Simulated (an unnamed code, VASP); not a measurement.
## CdBr2: VASP beside the unnamed code

One calculation is typed for both programs; each brings its own data sets. How far apart do they land? The cell is generated by rule, not measured, and may not be a known phase. Of the first pair: The structure shown is the start of the unnamed-code relaxation below; VASP solves that cell, so the two are compared at the walk's first step.

Program: the unnamed code. Level of theory: plane waves, with VASP 6.6.1 beside it; PBE with D3(BJ). Results are calculated unless marked as measured.

The structure was built from a prototype and need not be the compound's stable phase.

## 1. The starting structure

It takes space group P-3m1 (No. 164, trigonal). The conventional cell has a = 4.000 Å, b = 4.000 Å, c = 6.270 Å, α = 90.00°, β = 90.00°, γ = 120.00°. Nearest to Br lie 3 Cd at 2.78 Å. Nearest to Cd lie 6 Br at 2.78 Å. Farther neighbours and most contacts between anions are not listed.

## 2. The unnamed code: relaxation, PBE with D3(BJ)

The unnamed code runs on its default PAW (the set named soft_2) files.

The two programs are compared at the cell with which this relaxation starts, whose forces are those of its first step.

The input, input.yaml:

```yaml
crystal:
  lattice:
    - [4.0, 0.0, 0.0]
    - [-2.0, 3.4641016151, 0.0]
    - [0.0, 0.0, 6.27]
  atoms:
    - { symbol: Br, position: [0.3333333333, 0.6666666667, 0.0] }
    - { symbol: Cd, position: [0.0, 0.0, 0.2472089314] }
    - { symbol: Br, position: [0.6666666667, 0.3333333333, 0.4944178628] }
kpoints:
  mp_grid: { grid: [8, 8, 4] }
scf:
  occupations: { method: fixed }
  max_iter: 120
hamiltonian:
  xc: pbe
  dispersion: d3bj
output: {}
relax:
  f_tol: 0.01
  max_steps: 40
  cell: { fix: [a, b, angles] }
```

Started as:

```bash
dft run input.yaml --threads 4 --pin off --max-ram 10240MiB --backend cpu --events-out ev --progress --plain --runs-dir out
```

Numbers of over 12 decimals in the logs are rounded to 6 here.

Output:

```text
Engine: dft, x86_64-unknown-linux-gnu
Pseudopotentials: kind: paw
Pseudopotential: Br, paw, valence charge 7, recommended cutoff 420 eV (normal), Br.paw
Pseudopotential: Cd, paw, valence charge 20, recommended cutoff 420 eV (normal), Cd.paw
Functional definition: PBE
  parameter kappa = 0.804
  parameter beta = 0.066725
  exchange = pbe_x(kappa = kappa, mu = beta*pi^2/3)
  correlation = pbe_c(beta = beta)
Crystal: 3 atoms, lattice volume = 86.880 Å³
Basis set: ecut = 420 eV, 1701 PW (Γ), exchange–correlation on 54×54×90 points (8 copies of the dense FFT grid, shifted against one another)
Bands: 21, of which v1, the nominal top of the filled ones, is band 17 counted from 1 (16 counted from 0)
Symmetry: 12 space group operations
Space group: P-3m1 (ITA 164), of the structure as read, at distance tolerance 4.4e-5 Å
k-points: 35 of 256
Non-local potential: Br, projectors of the file, l = 0: 2, l = 1: 2, l = 2: 2
Non-local potential: Cd, projectors of the file, l = 0: 3, l = 1: 2, l = 2: 2, l = 3: 1
PAW form: soft (Blöchl's): semilocal exchange-correlation on the pseudo side does not see the compensation charge
PAW one-centre angular grid: Br, 110 points (default); XC on 64 Gauss nodes
PAW one-centre angular grid: Cd, 590 points (default); XC on 64 Gauss nodes
Initial density: superposition of atomic densities (neutral atoms: chi_scale 0, normalization atom), corrected by the library's trained network
Initial wavefunctions: pseudopotential atomic-orbital guess
Functional: x = pbe(κ = 0.804, μ = 0.219515), c = pbe(β = 0.066725)
SCF iter   1: F=—  HF=-13824.244267 eV  |F-HF|=—  |Δ(HF+E_count)|=         —  Δρ=4.86e-4  dr2=3.80e-4  ethr=1.77e-3  ⟨swp⟩=5.3  Hψ=3000  notcnv=0  defer=69
preconditioner: auto → Resta (q_TF=auto, 2.333 Å⁻¹)  ε∞=3.8  [insulator: Δε(μ)=2.882 eV  Ē_g=12.070 eV  n_scr=22 (ndim 8)  ℏωp=20.3 eV  f_vac=0.094  ε∞_Penn≈3.8]
SCF iter   2: F=—  HF=-13824.245201 eV  |F-HF|=—  |Δ(HF+E_count)|=   9.34e-4  Δρ=2.70e-4  dr2=3.80e-5  ethr=1.12e-6  ⟨swp⟩=3.2  Hψ=1981  notcnv=0  defer=70
SCF iter   3: F=—  HF=-13824.245262 eV  |F-HF|=—  |Δ(HF+E_count)|=   6.11e-5  Δρ=1.12e-4  dr2=6.62e-6  ethr=1.12e-7  ⟨swp⟩=2.1  Hψ=1046  notcnv=0  defer=69
SCF iter   4: F=—  HF=-13824.245273 eV  |F-HF|=—  |Δ(HF+E_count)|=   1.03e-5  Δρ=1.90e-5  dr2=2.97e-7  ethr=1.95e-8  ⟨swp⟩=2.1  Hψ=1172  notcnv=0  defer=70
iter 5 did not close the SCF: its close was put off for the readings that it lacked (scf_convergence_deferred on its scf_iter line)
SCF iter   5: F=-13824.245273 eV  HF=-13824.245273 eV  |F-HF|=6.92e-8  |Δ(HF+E_count)|=   2.31e-7  Δρ=8.01e-6  dr2=5.40e-8  ethr=8.73e-10  ⟨swp⟩=2.3  Hψ=1229  notcnv=0  defer=70
SCF iter   6: F=-13824.245273 eV  HF=-13824.245273 eV  |F-HF|=7.32e-9  |Δ(HF+E_count)|=   7.63e-8  Δρ=1.63e-6  dr2=2.94e-9  ethr=1.59e-10  ⟨swp⟩=2.9  Hψ=2850  notcnv=0
SCF 1 converged in 6 iterations: F = -13824.245273 eV  dr2 = 2.94e-9
  greatest PAW one-centre occupation: 1.000 electrons in one spin orbital (limit 2), on the Cd atom at site 1 (counted from 0), in its partial waves of l = 0
relax step   1: F+E_penalty+E_count = -13824.24527288 eV  Δ(F+E_penalty+E_count) = +0.000e0 eV  max|allowed force component| = 1.528e-1 eV/Å  Δτ_max = 0.0000 Å  P = +0.554 GPa  Ω = 86.880 Å³  fix = [a, b, alpha, beta, gamma]  reactions: a +0.470, b +0.470 GPa  (6 SCF iters, dr2 threshold 1.00e-7 eV, accepted)
[...]
relax step   2: F+E_penalty+E_count = -13824.24375522 eV  Δ(F+E_penalty+E_count) = +1.518e-3 eV  max|allowed force component| = 1.771e-1 eV/Å  Δτ_max = 0.0586 Å  P = -0.575 GPa  Ω = 86.595 Å³  energy of the carried Pulay correction = +4.933e-5 eV  fix = [a, b, alpha, beta, gamma]  (6 SCF iters, dr2 threshold 3.00e-7 eV, rejected (line search))
[...]
relax step   3: F+E_penalty+E_count = -13824.24906649 eV  Δ(F+E_penalty+E_count) = -3.794e-3 eV  max|allowed force component| = 1.771e-3 eV/Å  Δτ_max = 0.0253 Å  P = -0.007 GPa  Ω = 86.873 Å³  energy of the carried Pulay correction = +1.093e-6 eV  fix = [a, b, alpha, beta, gamma]  reactions: a -0.021, b -0.021 GPa  (9 SCF iters, accepted)
[...]
relax step   4: F+E_penalty+E_count = -13824.24906569 eV  Δ(F+E_penalty+E_count) = +7.944e-7 eV  max|allowed force component| = 1.771e-3 eV/Å  Δτ_max = 0.0000 Å  P = -0.008 GPa  Ω = 86.873 Å³  fix = [a, b, alpha, beta, gamma]  reactions: a -0.021, b -0.021 GPa  stress off target by 2.00e-2 GPa on what of the cell is left free  SCF on the basis re-selected at this cell (its energy is not comparable with the rows above)  (4 SCF iters)
basis re-selected at this cell: Δ(F+E_penalty+E_count) = +7.944e-7 eV, ΔP = -0.000 GPa vs the last step (what re-selecting the basis moved, of the pressure what is left beyond the Pulay correction that the steps carried, after the strain that the cell walked since its last selection, with what the two solves' SCF thresholds leave and, on support functions, any second-order correction that the steps lacked; it is no m [...]
SCF converged after 4 iterations
Free energy (F): -13824.249066 eV
Harris-Foulkes:  -13824.249066 eV  (|F-HF|=7.28e-12)
Internal energy: -13824.249066 eV  (E = F + TS)
E sigma→0 (E₀):  -13824.249066 eV
Fermi energy:    4.162689 eV
--- Per-component energies (eV) ---
  E_band       = -568.483932
  E_kinetic    = 770.956300
  E_local      = -5153.160815  (includes V_loc(G=0)·N_el)
  E_nonlocal   = 175.724312
  E_hartree    = 2315.614951
  E_xc         = -704.509992
  E_vxc        = -427.200414  (∫ρ·V_xc dr)
  E_paw        = -8578.336966  (= ΣΔE_a)
  E_vpaw       = -566.033270  (= ΣTr[D̂ρ^β])
  E_aug_tail   = 0.000014  (compensation charges beyond the density's cutoff)
  E_ewald      = -2649.710158
  E_disp       = -0.826711  (pairwise vdW)
  E_smearing   = -0.000000  (= −TS)
  E_closure    = 0.000000  (closes the sum)
  Σ components = -13824.249066   (vs F -13824.249066, Δ=0.00e0)
--- Forces (eV/Å), atoms counted from 1 ---
  atom   1  Br     0.00000000     0.00000000     0.00177086
  atom   2  Cd     0.00000000    -0.00000000     0.00000000
  atom   3  Br     0.00000000    -0.00000000    -0.00177086
  max |Σ_I F_I| component: 4.34e-19 eV/Å
--- Stress (GPa, compression-positive) ---
       -0.021292       0.000000       0.000000
       -0.000000      -0.021292       0.000000
        0.000000       0.000000       0.019986
  P = ⅓ Tr σ = -0.0075 GPa (-0.075 kbar)
--- Relaxed structure (3 steps of the walk, 2 accepted, 1 SCFs on fresh bases) ---
  F+E_penalty+E_count = -13824.24906569 eV   max|allowed force component| = 1.771e-3 eV/Å   (the final SCF, on the basis selected at the relaxed cell)
  cell:  # Å, volume = 86.8734 Å³
    - [4.000000, 0, 0]
    - [-2.000000, 3.464102, 0]
    - [0, 0, 6.269544]
  atoms:
    - { symbol: Br, position: [0.333333, 0.666667, -0.00403812] }
    - { symbol: Cd, position: [0, 0, 0.247209] }
    - { symbol: Br, position: [0.666667, 0.333333, 0.498456] }
```

Run time: 2.7 s. Hardware: 4 threads of Intel Xeon 6975P-C (Granite Rapids), shared host; peak memory 0.45 GiB.

In the SCF lines HF is the Harris–Foulkes energy and dr2 the Hartree energy of the density residual, in eV; the loop may stop once dr2 is under the threshold and the program's other checks hold. Hψ counts applications of the Hamiltonian.

## 3. VASP: single point, PBE with D3(BJ), start cell, pair 1

The same cell, functional and mesh now go to VASP, with its own data sets.

Lines of VASP's logs that name or quote its potential files are left out.

The input, INCAR:

```
SYSTEM = CdBr2
PREC     = Accurate       ! precision mode
ENCUT    = 520            ! plane-wave cutoff, eV
EDIFF    = 1E-6           ! SCF threshold, eV
ISMEAR   = 0              ! smearing method
SIGMA    = 0.01           ! smearing width, eV
LREAL    = .False.        ! projectors in reciprocal space
LASPH    = .True.         ! aspherical terms in the spheres
NELM     = 60             ! most SCF steps
ALGO     = Normal         ! electronic algorithm
ISIF     = 2              ! what is computed and relaxed
LWAVE    = .False.        ! write WAVECAR
LCHARG   = .False.        ! write CHGCAR
GGA      = PE             ! functional
IVDW     = 12             ! dispersion correction
NBANDS   = 20             ! bands
```

The input, POSCAR:

```
CdBr2
1.0
    4.0000000000      0.0000000000      0.0000000000
   -2.0000000000      3.4641016151      0.0000000000
    0.0000000000      0.0000000000      6.2700000000
Br Cd
2 1
Direct
    0.3333333333      0.6666666667      0.0000000000
    0.6666666667      0.3333333333      0.4944178628
    0.0000000000      0.0000000000      0.2472089314
```

The input, KPOINTS:

```
regular mesh
0
Gamma
  8 8 4
  0 0 0
```

Potentials, in the order of the species: Br and Cd (PBE family, release 64).

Started as:

```bash
mpirun -np 1 vasp_std > vasp.out
```

Output:

```text
[banner, memory and clock lines left out]
POSCAR found type information on POSCAR BrCd
 POSCAR found :  2 types and       3 ions
 LDA part: xc-table for (Slater+PW92), standard interpolation
 POSCAR, INCAR and KPOINTS ok, starting setup
 FFT: planning ... GRIDC
 FFT: planning ... GRID_SOFT
 FFT: planning ... GRID
 WAVECAR not read
 entering main loop
N       E                     dE             d eps       ncg     rms          rms(c)
DAV:   1     0.174937129873E+03    0.17494E+03   -0.12148E+04  1400   0.115E+03
DAV:   2     0.398824436671E+01   -0.17095E+03   -0.16573E+03  1656   0.268E+02
DAV:   3    -0.699154399732E+01   -0.10980E+02   -0.10938E+02  1656   0.683E+01
DAV:   4    -0.708087449750E+01   -0.89331E-01   -0.89311E-01  1576   0.648E+00
DAV:   5    -0.708149181192E+01   -0.61731E-03   -0.61731E-03  1720   0.535E-01    0.714E+00
DAV:   6    -0.664582605613E+01    0.43567E+00   -0.70866E-01  1452   0.960E+00    0.584E+00
DAV:   7    -0.661130634882E+01    0.34520E-01   -0.27202E-01  1532   0.347E+00    0.247E+00
DAV:   8    -0.661097726005E+01    0.32909E-03   -0.40338E-02  1468   0.225E+00    0.355E-01
DAV:   9    -0.661060208761E+01    0.37517E-03   -0.44347E-03  1544   0.817E-01    0.158E-01
DAV:  10    -0.661067741535E+01   -0.75328E-04   -0.45693E-04  1520   0.192E-01    0.415E-02
DAV:  11    -0.661069327437E+01   -0.15859E-04   -0.58188E-05  1604   0.778E-02    0.231E-02
DAV:  12    -0.661069768411E+01   -0.44097E-05   -0.10147E-05  1524   0.253E-02    0.668E-03
DAV:  13    -0.661069744289E+01    0.24121E-06   -0.25006E-06  1516   0.167E-02
   1 F= -.74369103E+01 E0= -.74369103E+01  d E =-.475289E-34
```

Hardware: 1 MPI rank of an x86-64 processor (model not recorded), shared host.

[end of part 1 of 2]

[Lines on the potential files, build, host, timing and source positions are cut from VASP's logs without a mark.]

[Logs are printed without paths, hosts, clocks, repeated set-up lines and the standing remarks that a program may print on its own settings, such as how far it seeks lower states.]

[Hosts, paths, dates, database ids (printed as entryN), source tags and the programs' standing remarks are cut or masked in the printed files.]

[VASP runs that did not converge can be left out without a line of their own.]
